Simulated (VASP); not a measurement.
# Si (P6_3/mmc) in VASP: a series of runs

The runs below take Si through single point, with revPBE.

Everything below comes from runs of VASP 6.6.1. Logs are shortened: lines on timing, memory, paths and dates and some standing lists are left out, and cuts for length are marked.

## (1) The crystal as given

It takes space group P6_3/mmc (No. 194, hexagonal). Conventional cell: a = 2.728 Å, b = 2.728 Å, c = 9.048 Å, α = 90.00°, β = 90.00°, γ = 120.00°. Si (site symmetry -3m) has 12 Si at 2.73 to 2.76 Å as nearest neighbours. Around Si (site symmetry -6m2) lie 12 Si at 2.73 to 2.76 Å.

This isn't the form of Si at room conditions, which is diamond.

## (2) Single point, revPBE

INCAR

```
SYSTEM = Si
PREC = Accurate
ENCUT = 520
EDIFF = 1E-7
ISMEAR = -1
SIGMA = 0.1
LREAL = .False.
LASPH = .True.
NELM = 80
ALGO = Normal
ISIF = 2
LWAVE = .False.
LCHARG = .False.
GGA = RE
NBANDS = 16
```

KPOINTS

```
Automatic mesh
0
Gamma
  15 15 4
  0 0 0
```

POSCAR

```
Si
1.0
    2.7275240995      0.0000000000      0.0000000000
   -1.3637620498      2.3621051596      0.0000000000
    0.0000000000      0.0000000000      9.0476614328
Si
4
Direct
    0.0000000000      0.0000000000      1.0000000000
    0.0000000000      0.0000000000      0.5000000000
    0.3333333333      0.6666666667      0.2500000000
    0.6666666667      0.3333333333      0.7500000000
```

Potentials or basis: VASP PAW PBE potentials, release 64 (Si).

The run is started by

```
$ cat potpaw_PBE.64/Si/POTCAR > POTCAR
$ mpirun -np 1 vasp_std > vasp.out
```

OUTCAR:

```text
SYSTEM = Si
   PREC = Accurate
   ENCUT = 520
   EDIFF = 1E-7
   ISMEAR = -1
   LREAL = .False.
   LASPH = .True.
   NELM = 80
   ISIF = 2
   GGA = RE

 ion  position               nearest neighbor table
   1  0.000  0.000  0.000-   3 2.76   4 2.76   4 2.76   3 2.76   4 2.76   3 2.76
   2  0.000  0.000  0.500-   3 2.76   4 2.76   4 2.76   3 2.76   4 2.76   3 2.76
   3  0.333  0.667  0.250-   1 2.76   2 2.76   1 2.76   2 2.76   1 2.76   2 2.76
   4  0.667  0.333  0.750-   1 2.76   2 2.76   1 2.76   2 2.76   1 2.76   2 2.76

  LATTYP: Found a hexagonal cell.
 ALAT       =     2.7275240995
 C/A-ratio  =     3.3171701157

  Lattice vectors:

 A1 = (   2.7275240995,   0.0000000000,   0.0000000000)
 A2 = (  -1.3637620498,   2.3621051596,   0.0000000000)
 A3 = (   0.0000000000,   0.0000000000,   9.0476614328)

Analysis of symmetry for initial positions (statically):
=====================================================================
 Subroutine PRICEL returns:
 Original cell was already a primitive cell.

 Routine SETGRP: Setting up the symmetry group for a
 hexagonal supercell.

 Subroutine GETGRP returns: Found 24 space group operations
 (whereof 12 operations were pure point group operations)
 out of a pool of 24 trial point group operations.

The static configuration has the point symmetry D_3d.
 The point group associated with its full space group is D_6h.

Analysis of symmetry for dynamics (positions and initial velocities):
=====================================================================
 Subroutine PRICEL returns:
 Original cell was already a primitive cell.

 Routine SETGRP: Setting up the symmetry group for a
 hexagonal supercell.

 Subroutine GETGRP returns: Found 24 space group operations
 (whereof 12 operations were pure point group operations)
 out of a pool of 24 trial point group operations.

The dynamic configuration has the point symmetry D_3d.
 The point group associated with its full space group is D_6h.

 Subroutine INISYM returns: Found 24 space group operations
 (whereof 12 operations are pure point group operations),
 and found     1 'primitive' translations

----------------------------------------------------------------------------------------

                                     Primitive cell

  volume of cell :      58.2914

  direct lattice vectors                    reciprocal lattice vectors
     2.727524100  0.000000000  0.000000000     0.366632874  0.211675589  0.000000000
    -1.363762050  2.362105160  0.000000000     0.000000000  0.423351177  0.000000000
     0.000000000  0.000000000  9.047661433     0.000000000  0.000000000  0.110525798

  length of vectors
     2.727524100  2.727524100  9.047661433     0.423351177  0.423351177  0.110525798

  position of ions in fractional coordinates (direct lattice)
     0.000000000  0.000000000  0.000000000
     0.000000000  0.000000000  0.500000000
     0.333333333  0.666666667  0.250000000
     0.666666667  0.333333333  0.750000000

  ion indices of the primitive-cell ions
   primitive index   ion index
                 1           1
                 2           2
                 3           3
                 4           4

----------------------------------------------------------------------------------------

 KPOINTS: Automatic mesh

Automatic generation of k-mesh.
 Grid dimensions read from file:
 generate k-points for:   15   15    4

 Generating k-lattice:

  Cartesian coordinates                     Fractional coordinates (reciprocal lattice)
     0.024442192  0.014111706  0.000000000     0.066666667  0.000000000  0.000000000
     0.000000000  0.028223412  0.000000000     0.000000000  0.066666667  0.000000000
     0.000000000  0.000000000  0.027631450     0.000000000  0.000000000  0.250000000

  Length of vectors
     0.028223412  0.028223412  0.027631450

  Shift w.r.t. Gamma in fractional coordinates (k-lattice)
     0.000000000  0.000000000  0.000000000

 Subroutine IBZKPT returns following result:
 ===========================================

 Found     81 irreducible k-points:

 Following reciprocal coordinates:
            Coordinates               Weight
  0.000000  0.000000  0.000000      1.000000
  0.066667 -0.000000  0.000000      6.000000
  0.133333 -0.000000  0.000000      6.000000
  0.200000 -0.000000  0.000000      6.000000
  0.266667 -0.000000  0.000000      6.000000
  0.333333 -0.000000  0.000000      6.000000
[... 16 lines left out ...]
  0.333333  0.200000  0.000000     12.000000
  0.400000  0.200000  0.000000      6.000000
 [... further k-points ...]
   k-points           NKPTS =     81   k-points in BZ     NKDIM =     81   number of bands    NBANDS=     16
   number of dos      NEDOS =    301   number of ions     NIONS =      4
   total plane-waves  NPLWV =  28000
   dimension x,y,z NGX =    20 NGY =   20 NGZ =   70
   dimension x,y,z NGXF=    40 NGYF=   40 NGZF=  140
   ions per type =               4
   NGX,Y,Z   is equivalent  to a cutoff of  12.19, 12.19, 12.86 a.u.
   NGXF,Y,Z  is equivalent  to a cutoff of  24.38, 24.38, 25.72 a.u.
 SYSTEM =  Si
   PREC   = accura    normal or accurate (medium, high low for compatibility)
   ISTART =      0    job   : 0-new  1-cont  2-samecut
   ICHARG =      2    charge: 1-file 2-atom 10-const
   ISPIN  =      1    spin polarized calculation?
   LNONCOLLINEAR =      F non collinear calculations
   LSORBIT =      F    spin-orbit coupling
   LASPH  =      T    aspherical Exc in radial PAW
   ENCUT  =  520.0 eV  38.22 Ry    6.18 a.u.   5.07  5.07 16.82*2*pi/ulx,y,z
   NELM   =     80;   NELMIN=  2; NELMDL= -5     # of ELM steps
   EDIFF  = 0.1E-06   stopping-criterion for ELM
   LREAL  =      F    real-space projection
   EDIFFG = 0.1E-05   stopping-criterion for IOM
   NSW    =      0    number of steps for IOM
   IBRION =     -1    ionic relax: 0-MD 1-quasi-New 2-CG
   NFREE  =      0    steps in history (QN), initial steepest desc. (CG)
   ISIF   =      2    stress and relaxation
   ISYM   =      2    0-nonsym 1-usesym 2-fastsym
   POTIM  = 0.5000    time-step for ionic-motion
   TEBEG  =    0.0;   TEEND  =   0.0 temperature during run
   PSTRESS=    0.0 pullay stress
   NELECT =      16.0000    total number of electrons
   NUPDOWN=      -1.0000    fix difference up-down
   EMIN   =  10.00;   EMAX   =-10.00  energy-range for DOS
   EFERMI =   0.00;   METHOD = LEGACY
   ISMEAR =    -1;   SIGMA  =   0.10  broadening in eV -4-tet -1-fermi 0-gaus
   EFERMI_NEDOS =   21; number of points for ismear=-14 and -15
   IALGO  =     38    algorithm
   IMIX   =      4    mixing-type and parameters
     AMIX     =   0.40;   BMIX     =  1.00
     AMIX_MAG =   1.60;   BMIX_MAG =  1.00
  volume/ion in A,a.u.               =      14.57        98.34
  Fermi-wavevector in a.u.,A,eV,Ry     =   1.063931  2.010538 15.401102  1.131949
  Thomas-Fermi vector in A             =   2.199432
   LORBIT       =      0    0 simple, 1 ext, 2 COOP (PROOUT), +10 PAW based schemes
   GGA     = RE    functional components
   LHFCALC =     F    Hartree Fock is set to
   AEXX    =    0.0000 exact exchange contribution
   IVDW    =     0    specifies the selected vdW correction
   LEPSILON=     F    determine dielectric tensor
   LRPA    =     F    only Hartree local field effects (RPA)
 non-spin polarized calculation
  energy-cutoff  :      520.00
  volume of cell :       58.29
 maximum number of plane-waves:      1591
   NGX = 11   NGY = 11   NGZ = 33

 number of electron      16.0000000 magnetization

 Free energy of the ion-electron system (eV)
  ---------------------------------------------------
  ext. energy  EPLUGINS =         0.00000000
  ---------------------------------------------------
  free energy    TOTEN  =       -18.69112509 eV

  energy without entropy =      -18.62888480  energy(sigma->0) =      -18.66000495

 E-fermi :  10.1232     XC(G=0): -11.1592

 val. band max:       10.1066024111   @ k =   0.3333   0.2000   0.2500
 cond. band min:      10.1839799301   @ k =   0.3333   0.0667   0.5000
 fundamental gap:      0.0773775189
 Fermi energy:        10.1231536883

 k-point     1 :       0.0000    0.0000    0.0000
  band No.  band energies     occupation
      1      -4.2566      2.00000
      2      -2.4910      2.00000
      3      -2.4892      2.00000
      4       2.3358      2.00000
      5       3.1528      2.00000
      6      11.1337      0.00008
[... 8 lines left out ...]
     15      20.7499      0.00000
     16      20.9676      0.00000

 k-point     2 :       0.0667   -0.0000    0.0000
  band No.  band energies     occupation
      1      -4.1408      2.00000
      2      -2.3761      2.00000
      3      -2.3743      2.00000
      4       2.4503      2.00000
      5       3.2619      2.00000
      6      11.2337      0.00003
[... 8 lines left out ...]
     15      20.6285      0.00000
     16      20.9606      0.00000

 k-point     3 :       0.1333   -0.0000    0.0000
  band No.  band energies     occupation
      1      -3.7938      2.00000
      2      -2.0317      2.00000
      3      -2.0301      2.00000
      4       2.7929      2.00000
      5       3.5886      2.00000
      6      11.5220      0.00000
[... 8 lines left out ...]
     15      19.6974      0.00000
     16      19.8780      0.00000

 k-point     4 :       0.2000   -0.0000    0.0000
  band No.  band energies     occupation
      1      -3.2168      2.00000
      2      -1.4591      2.00000
      3      -1.4580      2.00000
      4       3.3615      2.00000
      5       4.1314      2.00000
      6      11.5455      0.00000
[... 8 lines left out ...]
     15      18.0550      0.00000
     16      18.1627      0.00000
[... 324 lines left out ...]
 k-point    22 :       0.2667    0.2000    0.0000
  band No.  band energies     occupation
      1      -0.0190      2.00000
      2       1.7069      2.00000
      3       1.7151      2.00000
      4       6.4421      2.00000
      5       6.7395      2.00000
      6       7.0244      2.00000
[... 8 lines left out ...]
     15      14.5938      0.00000
     16      15.1602      0.00000

 k-point    23 :       0.3333    0.2000    0.0000
  band No.  band energies     occupation
      1       1.3300      2.00000
      2       3.0204      2.00000
      3       3.0563      2.00000
      4       4.7449      2.00000
      5       6.3242      2.00000
      6       6.3875      2.00000
[... 8 lines left out ...]
     15      14.7291      0.00000
     16      16.1499      0.00000

 k-point    24 :       0.4000    0.2000    0.0000
  band No.  band energies     occupation
      1       2.7310      2.00000
      2       3.0355      2.00000
      3       4.4728      2.00000
      4       4.5148      2.00000
      5       4.6985      2.00000
      6       4.8508      2.00000
[... 8 lines left out ...]
     15      14.7432      0.00000
     16      16.7800      0.00000

 [... further k-points ...]
[... 5 lines left out ...]
  --------------------------------------------------------------------------------------
  -------------------------------------------------------------------------------------
  Total       -0.4118053     -0.4118053      0.3777097      0.0000000      0.0000000      0.0000000
  in kB      -11.3187467    -11.3187467     10.3816076      0.0000000      0.0000000      0.0000000
  external PRESSURE =      -4.0852953 kB  Pullay stress =       0.0000000 kB

 VOLUME and BASIS-vectors are now :
 -----------------------------------------------------------------------------
  energy-cutoff  :      520.00
  volume of cell :       58.29
      direct lattice vectors                 reciprocal lattice vectors
     2.727524100  0.000000000  0.000000000     0.366632874  0.211675589  0.000000000
    -1.363762050  2.362105160  0.000000000     0.000000000  0.423351177  0.000000000
     0.000000000  0.000000000  9.047661433     0.000000000  0.000000000  0.110525798

 POSITION                                       TOTAL-FORCE (eV/Angst)
 -----------------------------------------------------------------------------------
      0.00000      0.00000      0.00000         0.000000      0.000000      0.000000
      0.00000      0.00000      4.52383        -0.000000      0.000000      0.000000
     -0.00000      1.57474      2.26192         0.000000      0.000000     -0.000000
      1.36376      0.78737      6.78575        -0.000000      0.000000     -0.000000
 -----------------------------------------------------------------------------------
    total drift:                               -0.000000      0.000000     -0.000000

  FREE ENERGIE OF THE ION-ELECTRON SYSTEM (eV)
  ---------------------------------------------------
  free  energy   TOTEN  =       -18.6911250867 eV

  energy  without entropy=      -18.6288848042  energy(sigma->0) =      -18.66000495
```

It took 58 s on 1 thread of Intel Xeon Platinum 8259CL at 2.50GHz (Skylake/Cascade Lake), shared host; peak memory 0.19 GiB.

Results:

| Quantity | Value |
| --- | --- |
| Free energy | -18.6911 eV |
| Pressure | -0.4 GPa |
| Band gap on the k mesh | none (metal or under the smearing width) |

Stress tensor (GPa, compression positive):
```
-1.13  0.00  0.00
 0.00 -1.13  0.00
 0.00  0.00  1.04
```

Caveat: the PAW data sets were made with another functional, which shifts forces and pressure a little.

## (3) Single point, revPBE

This run uses another cell than the first one, of 15.16 Å³/atom, 1.040 times its volume.

INCAR

```
SYSTEM = Si
  PREC = Accurate
  ENCUT = 520
  EDIFF = 1E-6
  ISMEAR = -1
  SIGMA = 0.1
  LREAL = .False.
  LASPH = .True.
  NELM = 80
  ALGO = Normal
  ISIF = 2
  LWAVE = .False.
  LCHARG = .False.
  GGA = RE
  NBANDS = 16
```

KPOINTS

```
regular mesh
0
Gamma
  15 15 4
  0 0 0
```

POSCAR

```
Si
1.0
    2.7634166906      0.0000000000      0.0000000000
   -1.3817083453      2.3931890553      0.0000000000
    0.0000000000      0.0000000000      9.1667232632
Si
4
Direct
    0.0000000000      0.0000000000      1.0000000000
    0.0000000000      0.0000000000      0.5000000000
    0.3333333333      0.6666666667      0.2500000000
    0.6666666667      0.3333333333      0.7500000000
```

Potentials or basis: VASP PAW PBE potentials, release 64 (Si).

The run is started by

```
$ cat potpaw_PBE.64/Si/POTCAR > POTCAR
$ mpirun -np 1 vasp_std > vasp.out
```

It took 56 s on 1 thread of Intel Xeon Platinum 8259CL at 2.50GHz (Skylake/Cascade Lake), shared host; peak memory 0.21 GiB.

Results (log left out):

```
Free energy            : -18.6631 eV
Pressure               : -3.4 GPa
Band gap on the k mesh : none (metal or under the smearing width)
```

Stress tensor (GPa, compression positive):
```
-3.98  0.00  0.00
 0.00 -3.98  0.00
 0.00  0.00 -2.12
```

Levels at points of the mesh, in eV from the Fermi level:
| k point | band 6 | band 7 | band 8 | band 9 | band 10 | band 11 |
| --- | --- | --- | --- | --- | --- | --- |
| (0.00, 0.00, 0.00) | 0.99 | 0.99 | 8.20 | 8.20 | 8.76 | 8.76 |
| (0.00, 0.00, 0.50) | -3.43 | 5.96 | 5.96 | 8.45 | 8.45 | 8.45 |

Caveat: the PAW data sets were made with another functional, which shifts forces and pressure a little.
